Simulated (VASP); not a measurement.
# CdPd (Fm-3m) in VASP: a series of runs

CdPd is run at these levels: PBE; tasks: single point.

Program: VASP 6.6.1. These are calculated values, not measurements. Logs are shortened: lines on timing, memory, paths and dates and some standing lists are left out, and cuts for length are marked.

## 1. The cell of the first run

Symmetry: Fm-3m, No. 225, cubic system. Conventional cell: a = 5.412 Å, b = 5.412 Å, c = 5.412 Å, α = 90.00°, β = 90.00°, γ = 90.00°. Cd (site symmetry m-3m) has 6 Pd at 2.71 Å within 3.6 Å. Pd (site symmetry m-3m) has 6 Cd at 2.71 Å within 3.6 Å.

The cell was generated, and may not be a known phase.

## 2. Single point, PBE, collinear spin

INCAR

```
SYSTEM = CdPd
ALGO = Normal ; EDIFF = 1E-6
ENCUT = 500 ; GGA = PE
GGA_COMPAT = .FALSE. ; ISIF = 2
ISMEAR = 0 ; ISPIN = 2
LASPH = .TRUE. ; LCHARG = .FALSE.
LMAXMIX = 4 ; LORBIT = 11
LREAL = .FALSE. ; LWAVE = .FALSE.
MAGMOM = 0 1 ; NBANDS = 22
NELM = 200 ; PREC = Accurate
SIGMA = 0.1
```

KPOINTS

```
k-points
0
G
  6 6 6
  0 0 0
```

POSCAR

```
CdPd
1.0
    0.0000000000      2.7062177800      2.7062177800
    2.7062177800      0.0000000000      2.7062177800
    2.7062177800      2.7062177800      0.0000000000
Cd Pd
1 1
Direct
    0.0000000000      0.0000000000      0.0000000000
    0.5000000000      0.5000000000      0.5000000000
```

Potentials or basis: VASP PAW PBE potentials, release 64 (Cd, Pd).

On the command line:

```console
$ cat potpaw_PBE.64/Cd/POTCAR potpaw_PBE.64/Pd/POTCAR > POTCAR
$ mpirun -np 1 vasp_std > vasp.out
```

OUTCAR:

```text
SYSTEM = CdPd
   EDIFF = 1E-6
   ENCUT = 500
   GGA = PE
   ISIF = 2
   ISMEAR = 0
   ISPIN = 2
   LASPH = .TRUE.
   LORBIT = 11
   LREAL = .FALSE.
   NELM = 200
   PREC = Accurate

 ion  position               nearest neighbor table
   1  0.000  0.000  0.000-   2 2.71   2 2.71   2 2.71   2 2.71   2 2.71   2 2.71
   2  0.500  0.500  0.500-   1 2.71   1 2.71   1 2.71   1 2.71   1 2.71   1 2.71

  LATTYP: Found a face centered cubic cell.
 ALAT       =     5.4124355600

  Lattice vectors:

 A1 = (   0.0000000000,   2.7062177800,   2.7062177800)
 A2 = (   2.7062177800,   0.0000000000,   2.7062177800)
 A3 = (   2.7062177800,   2.7062177800,   0.0000000000)

Analysis of symmetry for initial positions (statically):
=====================================================================
 Subroutine PRICEL returns:
 Original cell was already a primitive cell.

 Routine SETGRP: Setting up the symmetry group for a
 face centered cubic supercell.

 Subroutine GETGRP returns: Found 48 space group operations
 (whereof 48 operations were pure point group operations)
 out of a pool of 48 trial point group operations.

The static configuration has the point symmetry O_h .

Analysis of symmetry for dynamics (positions and initial velocities):
=====================================================================
 Subroutine PRICEL returns:
 Original cell was already a primitive cell.

 Routine SETGRP: Setting up the symmetry group for a
 face centered cubic supercell.

 Subroutine GETGRP returns: Found 48 space group operations
 (whereof 48 operations were pure point group operations)
 out of a pool of 48 trial point group operations.

The dynamic configuration has the point symmetry O_h .

Analysis of structural, dynamic, and magnetic symmetry:
=====================================================================
 Subroutine PRICEL returns:
 Original cell was already a primitive cell.

 Routine SETGRP: Setting up the symmetry group for a
 face centered cubic supercell.

 Subroutine GETGRP returns: Found 48 space group operations
 (whereof 48 operations were pure point group operations)
 out of a pool of 48 trial point group operations.

The overall configuration has the point symmetry O_h .

 Subroutine INISYM returns: Found 48 space group operations
 (whereof 48 operations are pure point group operations),
 and found     1 'primitive' translations

----------------------------------------------------------------------------------------

                                     Primitive cell

  volume of cell :      39.6386

  direct lattice vectors                    reciprocal lattice vectors
     0.000000000  2.706217780  2.706217780    -0.184759705  0.184759705  0.184759705
     2.706217780  0.000000000  2.706217780     0.184759705 -0.184759705  0.184759705
     2.706217780  2.706217780  0.000000000     0.184759705  0.184759705 -0.184759705

  length of vectors
     3.827169887  3.827169887  3.827169887     0.320013197  0.320013197  0.320013197

  position of ions in fractional coordinates (direct lattice)
     0.000000000  0.000000000  0.000000000
     0.500000000  0.500000000  0.500000000

  ion indices of the primitive-cell ions
   primitive index   ion index
                 1           1
                 2           2

----------------------------------------------------------------------------------------

 KPOINTS: k-points

Automatic generation of k-mesh.
 Grid dimensions read from file:
 generate k-points for:    6    6    6

 Generating k-lattice:

  Cartesian coordinates                     Fractional coordinates (reciprocal lattice)
    -0.030793284  0.030793284  0.030793284     0.166666667  0.000000000  0.000000000
     0.030793284 -0.030793284  0.030793284     0.000000000  0.166666667  0.000000000
     0.030793284  0.030793284 -0.030793284     0.000000000  0.000000000  0.166666667

  Length of vectors
     0.053335533  0.053335533  0.053335533

  Shift w.r.t. Gamma in fractional coordinates (k-lattice)
     0.000000000  0.000000000  0.000000000

 Subroutine IBZKPT returns following result:
 ===========================================

 Found     16 irreducible k-points:

 Following reciprocal coordinates:
            Coordinates               Weight
  0.000000  0.000000  0.000000      1.000000
  0.166667  0.000000  0.000000      8.000000
  0.333333  0.000000  0.000000      8.000000
  0.500000  0.000000  0.000000      4.000000
  0.166667  0.166667  0.000000      6.000000
  0.333333  0.166667  0.000000     24.000000
[... 8 lines left out ...]
 -0.333333  0.333333  0.166667     24.000000
 -0.333333  0.500000  0.166667     12.000000
   k-points           NKPTS =     16   k-points in BZ     NKDIM =     16   number of bands    NBANDS=     22
   number of dos      NEDOS =    301   number of ions     NIONS =      2
   total plane-waves  NPLWV =  21952
   dimension x,y,z NGX =    28 NGY =   28 NGZ =   28
   dimension x,y,z NGXF=    56 NGYF=   56 NGZF=   56
   ions per type =               1   1
   NGX,Y,Z   is equivalent  to a cutoff of  12.16, 12.16, 12.16 a.u.
   NGXF,Y,Z  is equivalent  to a cutoff of  24.33, 24.33, 24.33 a.u.
 SYSTEM =  CdPd
   PREC   = accura    normal or accurate (medium, high low for compatibility)
   ISTART =      0    job   : 0-new  1-cont  2-samecut
   ICHARG =      2    charge: 1-file 2-atom 10-const
   ISPIN  =      2    spin polarized calculation?
   LNONCOLLINEAR =      F non collinear calculations
   LSORBIT =      F    spin-orbit coupling
   LASPH  =      T    aspherical Exc in radial PAW
   ENCUT  =  500.0 eV  36.75 Ry    6.06 a.u.   6.98  6.98  6.98*2*pi/ulx,y,z
   NELM   =    200;   NELMIN=  2; NELMDL= -5     # of ELM steps
   EDIFF  = 0.1E-05   stopping-criterion for ELM
   LREAL  =      F    real-space projection
   EDIFFG = 0.1E-04   stopping-criterion for IOM
   NSW    =      0    number of steps for IOM
   IBRION =     -1    ionic relax: 0-MD 1-quasi-New 2-CG
   NFREE  =      0    steps in history (QN), initial steepest desc. (CG)
   ISIF   =      2    stress and relaxation
   ISYM   =      2    0-nonsym 1-usesym 2-fastsym
   POTIM  = 0.5000    time-step for ionic-motion
   TEBEG  =    0.0;   TEEND  =   0.0 temperature during run
   PSTRESS=    0.0 pullay stress
   NELECT =      22.0000    total number of electrons
   NUPDOWN=      -1.0000    fix difference up-down
   EMIN   =  10.00;   EMAX   =-10.00  energy-range for DOS
   EFERMI =   0.00;   METHOD = LEGACY
   ISMEAR =     0;   SIGMA  =   0.10  broadening in eV -4-tet -1-fermi 0-gaus
   EFERMI_NEDOS =   21; number of points for ismear=-14 and -15
   IALGO  =     38    algorithm
   IMIX   =      4    mixing-type and parameters
     AMIX     =   0.40;   BMIX     =  1.00
     AMIX_MAG =   1.60;   BMIX_MAG =  1.00
  volume/ion in A,a.u.               =      19.82       133.75
  Fermi-wavevector in a.u.,A,eV,Ry     =   1.345374  2.542388 24.626964  1.810031
  Thomas-Fermi vector in A             =   2.473292
   LORBIT       =     11    0 simple, 1 ext, 2 COOP (PROOUT), +10 PAW based schemes
   GGA     = PE    functional components
   LHFCALC =     F    Hartree Fock is set to
   AEXX    =    0.0000 exact exchange contribution
   IVDW    =     0    specifies the selected vdW correction
   LEPSILON=     F    determine dielectric tensor
   LRPA    =     F    only Hartree local field effects (RPA)
 spin polarized calculation
 Gauss-broadening in eV      SIGMA  =   0.10
  energy-cutoff  :      500.00
  volume of cell :       39.64
 maximum number of plane-waves:      1018
   NGX = 13   NGY = 13   NGZ = 13

 number of electron      22.0000012 magnetization      -0.0022752

 number of electron      22.0000012 magnetization       0.0002294

 Free energy of the ion-electron system (eV)
  ---------------------------------------------------
  ext. energy  EPLUGINS =         0.00000000
  ---------------------------------------------------
  free energy    TOTEN  =        -6.05592679 eV

  energy without entropy =       -6.04793533  energy(sigma->0) =       -6.05193106

 E-fermi :   4.4909     XC(G=0): -11.3389

 val. band max:        4.3367874832   @ k =  -0.3333   0.3333   0.1667
 cond. band min:       4.5326327831   @ k =   0.5000   0.1667   0.0000
 fundamental gap:      0.1958452999
 Fermi energy:         4.4908934742

 spin component 1

 k-point     1 :       0.0000    0.0000    0.0000
  band No.  band energies     occupation
      1      -4.1234      1.00000
      2      -4.1234      1.00000
      3      -3.8794      1.00000
      4      -3.8794      1.00000
      5      -3.8794      1.00000
      6      -2.7882      1.00000
[... 14 lines left out ...]
     21      18.5709      0.00000
     22      19.3048      0.00000

 k-point     2 :       0.1667    0.0000    0.0000
  band No.  band energies     occupation
      1      -4.0490      1.00000
      2      -4.0490      1.00000
      3      -3.8673      1.00000
      4      -3.8092      1.00000
      5      -3.8092      1.00000
      6      -2.2986      1.00000
[... 14 lines left out ...]
     21      19.7839      0.00000
     22      22.2772      0.00000

 k-point     3 :       0.3333    0.0000    0.0000
  band No.  band energies     occupation
      1      -3.9076      1.00000
      2      -3.9076      1.00000
      3      -3.8482      1.00000
      4      -3.6398      1.00000
      5      -3.6398      1.00000
      6      -0.8936      1.00000
[... 14 lines left out ...]
     21      21.7092      0.00000
     22      26.8907      0.00000
[... 276 lines left out ...]
 k-point    15 :      -0.3333    0.3333    0.1667
  band No.  band energies     occupation
      1      -4.0179      1.00000
      2      -3.8256      1.00000
      3      -3.7674      1.00000
      4      -3.7293      1.00000
      5      -3.4981      1.00000
      6       0.5537      1.00000
[... 14 lines left out ...]
     21      24.7077      0.00000
     22      25.1970      0.00000

 k-point    16 :      -0.3333    0.5000    0.1667
  band No.  band energies     occupation
      1      -4.0864      1.00000
      2      -3.9477      1.00000
      3      -3.8549      1.00000
      4      -3.6135      1.00000
      5      -3.4568      1.00000
      6       0.2345      1.00000
[... 14 lines left out ...]
     21      25.3780      0.00000
     22      26.8083      0.00000
 Fermi energy:         4.4908934742

 spin component 2

 k-point     1 :       0.0000    0.0000    0.0000
  band No.  band energies     occupation
      1      -4.1234      1.00000
      2      -4.1234      1.00000
      3      -3.8793      1.00000
      4      -3.8793      1.00000
      5      -3.8793      1.00000
      6      -2.7881      1.00000
[... 14 lines left out ...]
     21      18.5710      0.00000
     22      19.3048      0.00000

 k-point     2 :       0.1667    0.0000    0.0000
  band No.  band energies     occupation
      1      -4.0490      1.00000
      2      -4.0490      1.00000
      3      -3.8673      1.00000
      4      -3.8092      1.00000
      5      -3.8092      1.00000
      6      -2.2985      1.00000
[... 14 lines left out ...]
     21      19.7839      0.00000
     22      22.2773      0.00000

 k-point     3 :       0.3333    0.0000    0.0000
  band No.  band energies     occupation
      1      -3.9076      1.00000
      2      -3.9076      1.00000
      3      -3.8482      1.00000
      4      -3.6398      1.00000
      5      -3.6398      1.00000
      6      -0.8935      1.00000
[... 14 lines left out ...]
     21      21.7092      0.00000
     22      26.8909      0.00000
[... 276 lines left out ...]
 k-point    15 :      -0.3333    0.3333    0.1667
  band No.  band energies     occupation
      1      -4.0178      1.00000
      2      -3.8256      1.00000
      3      -3.7673      1.00000
      4      -3.7292      1.00000
      5      -3.4981      1.00000
      6       0.5537      1.00000
[... 14 lines left out ...]
     21      24.7078      0.00000
     22      25.1971      0.00000

 k-point    16 :      -0.3333    0.5000    0.1667
  band No.  band energies     occupation
      1      -4.0863      1.00000
      2      -3.9477      1.00000
      3      -3.8548      1.00000
      4      -3.6135      1.00000
      5      -3.4568      1.00000
      6       0.2346      1.00000
[... 14 lines left out ...]
     21      25.3781      0.00000
     22      26.8084      0.00000

------------------------ aborting loop because EDIFF is reached ----------------------------------------

  FORCE on cell =-STRESS in cart. coord.  units (eV):
  Direction    XX          YY          ZZ          XY          YZ          ZX
  --------------------------------------------------------------------------------------
  -------------------------------------------------------------------------------------
  Total        0.6351434      0.6351434      0.6351434     -0.0000000     -0.0000000     -0.0000000
  in kB       25.6722631     25.6722631     25.6722631     -0.0000000     -0.0000000     -0.0000000
  external PRESSURE =      25.6722631 kB  Pullay stress =       0.0000000 kB

 VOLUME and BASIS-vectors are now :
 -----------------------------------------------------------------------------
  energy-cutoff  :      500.00
  volume of cell :       39.64
      direct lattice vectors                 reciprocal lattice vectors
     0.000000000  2.706217780  2.706217780    -0.184759705  0.184759705  0.184759705
     2.706217780  0.000000000  2.706217780     0.184759705 -0.184759705  0.184759705
     2.706217780  2.706217780  0.000000000     0.184759705  0.184759705 -0.184759705

 POSITION                                       TOTAL-FORCE (eV/Angst)
 -----------------------------------------------------------------------------------
      0.00000      0.00000      0.00000         0.000000      0.000000     -0.000000
      2.70622      2.70622      2.70622        -0.000000     -0.000000      0.000000
 -----------------------------------------------------------------------------------
    total drift:                                0.000000      0.000000      0.000000

  FREE ENERGIE OF THE ION-ELECTRON SYSTEM (eV)
  ---------------------------------------------------
  free  energy   TOTEN  =        -6.0559267870 eV

  energy  without entropy=       -6.0479353280  energy(sigma->0) =       -6.05193106

 total charge

# of ion       s       p       d       tot
------------------------------------------
    1        0.565   0.306   9.502  10.373
    2        0.386   0.295   8.700   9.380
--------------------------------------------------
tot          0.951   0.601  18.202  19.754

 magnetization (x)

# of ion       s       p       d       tot
------------------------------------------
    1       -0.000   0.000  -0.000   0.000
    2        0.000   0.000  -0.000   0.000
--------------------------------------------------
tot          0.000   0.000  -0.000   0.000
```

Run time: 23 s. Hardware: 1 thread of Intel Xeon (Emerald Rapids), shared host; peak memory 0.18 GiB.

Results:

| Property | Result |
| --- | --- |
| Free energy | -6.0559 eV |
| Pressure | 2.6 GPa |
| Band gap on the k mesh | zero (filled and empty bands overlap) |
| Net moment | 0.00 μB per cell |
| Valence electrons inside the program's atomic spheres | Cd 10.37; Pd 9.38 |

Levels at points of the mesh, in eV from the Fermi level:
Spin up:
```tsv
k point	band 9	band 10	band 11	band 12	band 13	band 14
(0.00, 0.00, 0.00)	-2.04	-1.49	-1.49	7.91	7.91	7.91
(0.50, 0.00, 0.00)	-2.84	-1.87	-1.87	-0.46	9.68	9.68
(0.50, 0.50, 0.00)	-1.67	-1.38	-1.16	1.65	3.29	3.29
```
Spin down:
```tsv
k point	band 9	band 10	band 11	band 12	band 13	band 14
(0.00, 0.00, 0.00)	-2.04	-1.49	-1.49	7.91	7.91	7.91
(0.50, 0.00, 0.00)	-2.84	-1.87	-1.87	-0.46	9.68	9.68
(0.50, 0.50, 0.00)	-1.67	-1.38	-1.16	1.65	3.29	3.29
```

## 3. Single point, PBE

This run uses another cell than the first one, of 20.17 Å³/atom.

INCAR

```
SYSTEM = CdPd
PREC = Accurate ; ENCUT = 500
EDIFF = 1E-6 ; ISMEAR = 0
SIGMA = 0.1 ; LREAL = .False.
LASPH = .True. ; NELM = 120
ALGO = Normal ; ISIF = 2
LWAVE = .False. ; LCHARG = .False.
GGA = PE ; NBANDS = 18
GGA_COMPAT = .False.
```

KPOINTS

```
Automatic mesh
0
Gamma
  18 18 18
  0 0 0
```

POSCAR

```
CdPd
1.0
    0.0000000000      2.7222507959      2.7222507959
    2.7222507959      0.0000000000      2.7222507959
    2.7222507959      2.7222507959      0.0000000000
Cd Pd
1 1
Direct
    0.0000000000      0.0000000000      0.0000000000
    0.5000000000      0.5000000000      0.5000000000
```

Potentials or basis: VASP PAW PBE potentials, release 64 (Cd, Pd).

On the command line:

```console
$ cat potpaw_PBE.64/Cd/POTCAR potpaw_PBE.64/Pd/POTCAR > POTCAR
$ mpirun -np 1 vasp_std > vasp.out
```

OUTCAR:

```text
SYSTEM = CdPd
   PREC = Accurate
   ENCUT = 500
   EDIFF = 1E-6
   ISMEAR = 0
   LREAL = .False.
   LASPH = .True.
   NELM = 120
   ISIF = 2
   GGA = PE

 ion  position               nearest neighbor table
   1  0.000  0.000  0.000-   2 2.72   2 2.72   2 2.72   2 2.72   2 2.72   2 2.72
   2  0.500  0.500  0.500-   1 2.72   1 2.72   1 2.72   1 2.72   1 2.72   1 2.72

  LATTYP: Found a face centered cubic cell.
 ALAT       =     5.4445015918

  Lattice vectors:

 A1 = (   0.0000000000,   2.7222507959,   2.7222507959)
 A2 = (   2.7222507959,   0.0000000000,   2.7222507959)
 A3 = (   2.7222507959,   2.7222507959,   0.0000000000)

Analysis of symmetry for initial positions (statically):
=====================================================================
 Subroutine PRICEL returns:
 Original cell was already a primitive cell.

 Routine SETGRP: Setting up the symmetry group for a
 face centered cubic supercell.

 Subroutine GETGRP returns: Found 48 space group operations
 (whereof 48 operations were pure point group operations)
 out of a pool of 48 trial point group operations.

The static configuration has the point symmetry O_h .

Analysis of symmetry for dynamics (positions and initial velocities):
=====================================================================
[... 161 lines left out ...]
 cond. band min:       4.2628865110   @ k =  -0.4444   0.2222   0.0556
 fundamental gap:      0.0232202298
 Fermi energy:         4.2492115924

 k-point     1 :       0.0000    0.0000    0.0000
  band No.  band energies     occupation
      1      -4.2594      2.00000
      2      -4.2594      2.00000
      3      -4.0280      2.00000
      4      -4.0280      2.00000
      5      -4.0280      2.00000
      6      -2.8476      2.00000
[... 481 lines left out ...]
      5      -3.8791      2.00000
      6      -1.7980      2.00000
[... 10 lines left out ...]
     17      15.7874      0.00000
     18      17.6685      0.00000

 [... further k-points ...]

------------------------ aborting loop because EDIFF is reached ----------------------------------------

  FORCE on cell =-STRESS in cart. coord.  units (eV):
  Direction    XX          YY          ZZ          XY          YZ          ZX
  --------------------------------------------------------------------------------------
  -------------------------------------------------------------------------------------
  Total        0.1464312      0.1464312      0.1464312     -0.0000000      0.0000000     -0.0000000
  in kB        5.8147337      5.8147337      5.8147337     -0.0000000      0.0000000     -0.0000000
  external PRESSURE =       5.8147337 kB  Pullay stress =       0.0000000 kB

 VOLUME and BASIS-vectors are now :
 -----------------------------------------------------------------------------
  energy-cutoff  :      500.00
  volume of cell :       40.35
      direct lattice vectors                 reciprocal lattice vectors
     0.000000000  2.722250796  2.722250796    -0.183671541  0.183671541  0.183671541
     2.722250796  0.000000000  2.722250796     0.183671541 -0.183671541  0.183671541
     2.722250796  2.722250796  0.000000000     0.183671541  0.183671541 -0.183671541

 POSITION                                       TOTAL-FORCE (eV/Angst)
 -----------------------------------------------------------------------------------
      0.00000      0.00000      0.00000        -0.000000      0.000000     -0.000000
      2.72225      2.72225      2.72225         0.000000     -0.000000      0.000000
 -----------------------------------------------------------------------------------
    total drift:                                0.000000      0.000000      0.000000

  FREE ENERGIE OF THE ION-ELECTRON SYSTEM (eV)
  ---------------------------------------------------
  free  energy   TOTEN  =        -6.1041760183 eV

  energy  without entropy=       -6.1001728767  energy(sigma->0) =       -6.10217445
```

It took 76 s on 1 thread of Intel Xeon (Emerald Rapids), shared host; peak memory 0.26 GiB.

What came out:

* Free energy: -6.1042 eV
* Pressure: 0.6 GPa
* Band gap on the k mesh: zero (bands 11 and 12 overlap by 1.30 eV)

The gap in the log of VASP goes by the Fermi energy; the results here count the filled bands.